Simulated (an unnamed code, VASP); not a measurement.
# Al: VASP beside the unnamed code, part 3 of 3

Aim: how closely do two programs agree when they are given the same cell, functional and k mesh? Of the first pair: The structure shown is frame 338 of the unnamed code's trajectory.

VASP 6.6.1 and the unnamed code.

So far. Step 7 (Side by side): The forces differ by 1.3 meV/Å r.m.s., which is 0.2 % of the r.m.s. force of 0.625 eV/Å (both taken over all components). Step 8 (unnamed code: dynamics, PBE with D3(BJ)): This is the run of step 2 again, met here at its other cell.

**9. VASP: single point, PBE with D3(BJ), pair 3**

Level of this step: PBE with D3(BJ); plane waves and PAW (Al) (VASP).

The same cell, functional, mesh and smearing now go to VASP, with its own data sets.

File INCAR:

```
SYSTEM = Al
PREC = Accurate
ENCUT = 400
EDIFF = 1E-06
NELM = 120
ISMEAR = -1
SIGMA = 0.08
LREAL = Auto
ALGO = Normal
GGA = PE
IVDW = 12
NBANDS = 168
LORBIT = 11
LWAVE = .FALSE.
LCHARG = .FALSE.
ISIF = 2
LASPH = .TRUE.
GGA_COMPAT = .FALSE.
NCORE = 2
```

File POSCAR:

```
Al
1.0
   11.3546160000      0.0000000000      0.0000000000
    0.0000000000     11.3546160000      0.0000000000
    0.0000000000      0.0000000000     11.3546160000
Al
76
Direct
    0.7462427615      0.1157048376      0.3422308601
    0.5387412485      0.1039929488      0.6693225028
    0.1999979568      0.0872332451      0.7536934759
    0.7780359988      0.0497492826      0.0971411098
    0.9859880774      0.4819625780      0.1682751755
    0.1357597650      0.6002845010      0.8066499122
    0.8364615765      0.6705907095      0.2080827744
    0.0638154562      0.8989031421      0.6538750408
    0.2926034663      0.6384099647      0.2916875392
    0.5552103215      0.8909063944      0.0473728042
    0.5699091894      0.9159710905      0.4799193561
    0.0133764101      0.4278876538      0.9449372837
    0.3721041733      0.2606957382      0.6504227003
    0.3288706549      0.3796517645      0.4559819548
    0.5591206255      0.1125533439      0.0285522646
    0.1477284657      0.1853078959      0.9499146426
    0.5663071301      0.5155788624      0.8242022451
    0.3495670836      0.0873741569      0.0793157602
    0.2333940663      0.3693035502      0.8426352771
    0.8374743805      0.3585766353      0.5124788016
    0.0569283893      0.3278930789      0.3691890593
    0.5496266893      0.6998827613      0.4954636951
    0.4908400249      0.9985204255      0.2623690665
    0.3622403435      0.6737171913      0.7323189089
    0.2910446289      0.6086511424      0.5058031025
    0.4939841206      0.5068687484      0.5686585966
    0.3460795152      0.9067325570      0.8614822377
    0.6792655956      0.4885766282      0.4258003969
    0.5081545690      0.7293773739      0.9032537956
    0.0518907905      0.6054718187      0.3653315973
    0.3195352445      0.7416719332      0.0338540731
    0.0670902477      0.6712864618      0.5768843262
    0.3545606474      0.8902560862      0.6297614996
    0.7489200868      0.5933974341      0.6252435133
    0.6822687795      0.9670780588      0.8446784990
    0.4723453440      0.4251927146      0.2811984131
    0.8109227120      0.1908563002      0.7528744257
    0.8135281722      0.3112830940      0.0176389937
    0.3722803131      0.0767881538      0.4783429048
    0.5250727986      0.6609558615      0.2786267717
    0.1271553349      0.7977724654      0.8949928382
    0.3916204652      0.2022965814      0.8811482484
    0.9644095406      0.6577325028      0.9856167747
    0.7666573665      0.7473524424      0.4655375400
    0.0728602359      0.0809626675      0.3577928131
    0.2521089220      0.9239678383      0.2208881392
    0.1609565660      0.4544935734      0.6104829965
    0.9821203993      0.9503637992      0.1552584429
    0.8637632484      0.8178964397      0.6766939542
    0.1642313575      0.2207472274      0.5562143185
    0.9268389173      0.1585258365      0.5175956633
    0.2091910462      0.5378781634      0.0818962086
    0.1064398831      0.8376857482      0.3821441430
    0.3443093100      0.8554230280      0.3954779272
    0.5973605800      0.3250308069      0.9360246088
    0.7565557479      0.6900717735      0.8594566298
    0.7650544941      0.0068063949      0.5858058080
    0.6067312184      0.8130966296      0.6868308008
    0.9215723367      0.9247076255      0.4635207391
    0.8326393424      0.3164087627      0.2706828659
    0.5958281636      0.2717397048      0.1694905402
    0.4749522133      0.5601950784      0.0539956613
    0.9413088034      0.4822003668      0.6995216747
    0.0106990848      0.2150931392      0.1365435872
    0.0322864287      0.2526901834      0.7324422068
    0.3777054195      0.3465022507      0.0414002552
    0.8093448515      0.4803508987      0.8518385827
    0.6728364922      0.4824381555      0.1860300692
    0.1749772956      0.9673789056      0.0078206079
    0.6072244099      0.2239177441      0.4802540218
    0.2601761257      0.2232307988      0.2732721212
    0.5940139235      0.3306937020      0.6745450485
    0.1151249853      0.7284350259      0.1722030934
    0.9510229144      0.0044108933      0.8588225265
    0.7303549499      0.8982602318      0.2904721745
    0.8080942588      0.8389025221      0.0334841795
```

File KPOINTS:

```
Automatic mesh
0
Gamma
1 1 1
0 0 0
```

PAW data sets: Al (PBE family, release 64).

Command:

```sh
> mpirun -np 8 vasp_gam
```

The log of the run:

```text
[... set-up lines as in an earlier step ...]
 entering main loop
       N       E                     dE             d eps       ncg     rms          rms(c)
DAV:   1     0.647069838523E+03    0.64707E+03   -0.76327E+04   336   0.934E+02
DAV:   2    -0.171391263785E+03   -0.81846E+03   -0.74569E+03   448   0.153E+02
DAV:   3    -0.260561032589E+03   -0.89170E+02   -0.83963E+02   416   0.433E+01
DAV:   4    -0.263301706202E+03   -0.27407E+01   -0.26914E+01   416   0.831E+00
[...]
DAV:  12    -0.256649878562E+03    0.47004E-05   -0.24790E-04   392   0.309E-02    0.516E-02
DAV:  13    -0.256649874952E+03    0.36106E-05   -0.56646E-05   384   0.132E-02    0.184E-02
DAV:  14    -0.256649875818E+03   -0.86567E-06   -0.99512E-06   384   0.547E-03
   1 F= -.27851270E+03 E0= -.27811557E+03  d E =-.794278E+00
```

Hardware: 8 MPI ranks of Intel Xeon 6975P-C (Granite Rapids), shared host.

Parts of OUTCAR (step 9):

```text
 Edisp (eV)  -21.86283

  Total     -17.73953    -5.85442    -8.71997     0.70585    -0.40451    -5.72252
  in kB     -19.41491    -6.40733    -9.54351     0.77251    -0.44271    -6.26297
  external pressure =      -11.79 kB  Pullay stress =        0.00 kB

 POSITION                                       TOTAL-FORCE (eV/Angst)
 -----------------------------------------------------------------------------------
      8.47330      1.31378      3.88590         0.277532      0.031787     -0.097827
      6.11720      1.18080      7.59990         0.134043     -1.162744      0.322180
      2.27090      0.99050      8.55790         0.659152     -0.590668     -0.188903
      8.83430      0.56488      1.10300        -0.449164      1.233732      0.195197
     11.19552      5.47250      1.91070         0.008489      0.086017      0.015338
      1.54150      6.81600      9.15920        -0.062443     -1.318169     -0.149436
      9.49770      7.61430      2.36270         0.026330      0.119945      0.274749
      0.72460     10.20670      7.42450         1.045589      0.541591      0.479863
      3.32240      7.24890      3.31200         0.132983     -0.101578     -1.110139
      6.30420     10.11590      0.53790         0.633610     -0.048446      0.858965
      6.47110     10.40050      5.44930        -0.199096      1.177424     -0.598928
      0.15188      4.85850     10.72940         0.699574     -0.161922     -0.465673
      4.22510      2.96010      7.38530        -0.472255      0.194986      0.419418
      3.73420      4.31080      5.17750        -0.687439     -0.077727     -0.310054
[...]
-----------------------------------------------------------------------------------
    total drift:                               -0.004000      0.000171     -0.000808

  FREE ENERGIE OF THE ION-ELECTRON SYSTEM (eV)
  ---------------------------------------------------
  free  energy   TOTEN  =      -278.5127044452 eV

  energy  without entropy=     -277.7184264351  energy(sigma->0) =     -278.11556544

[... 1 part as in an earlier step ...]

[... 2 further parts left out ...]
[key lines of the parts left out:]
E-fermi :   6.3894
```

The run ends at a pressure of -1.18 GPa, with forces up to 2.5 eV/Å.

**10. Differences**

Forces on 10 of the 76 atoms, those with the largest forces and the largest differences (eV/Å; atoms numbered as in POSCAR):

```csv
atom,"unnamed code x, y, z","VASP x, y, z"
Al7,"0.029, 0.122, 0.276","0.026, 0.120, 0.275"
Al8,"1.045, 0.543, 0.477","1.046, 0.542, 0.480"
Al42,"0.036, -0.973, -1.302","0.037, -0.973, -1.302"
Al49,"-0.882, -1.049, 0.605","-0.885, -1.049, 0.604"
Al54,"1.387, -1.041, 1.077","1.385, -1.040, 1.078"
Al57,"-1.439, 0.801, 0.810","-1.441, 0.801, 0.811"
Al63,"1.831, -0.021, -1.364","1.832, -0.022, -1.366"
Al67,"-1.625, -0.612, 1.773","-1.626, -0.612, 1.774"
Al68,"0.636, 0.476, -0.354","0.637, 0.478, -0.353"
Al72,"0.910, 0.404, 1.199","0.910, 0.404, 1.200"
```

The forces differ by 1.1 meV/Å r.m.s., which is 0.2 % of the r.m.s. force of 0.579 eV/Å (both taken over all components).

**11. Summary of results**

- r.m.s. force difference (single point, PBE with D3(BJ), pair 1): 0.22 % of the r.m.s. force
- r.m.s. force difference (single point, PBE with D3(BJ), pair 2): 0.20 % of the r.m.s. force
- r.m.s. force difference (single point, PBE with D3(BJ), pair 3): 0.19 % of the r.m.s. force

The r.m.s. force difference is 0.22 % of the r.m.s. force (single point, PBE with D3(BJ), pair 1), within the 3 % picked in this series as the mark of a large difference. How closely two codes agree says nothing of how well the functional describes the real material.

[Lines on the potential files, build, host, timing and source positions are cut from VASP's logs without a mark.]

[Logs are printed without paths, hosts, clocks, repeated set-up lines and the standing remarks that a program may print on its own settings, such as how far it seeks lower states.]

[Hosts, paths, dates, database ids (printed as entryN), source tags and the programs' standing remarks are cut or masked in the printed files.]

[VASP runs that did not converge can be left out without a line of their own.]
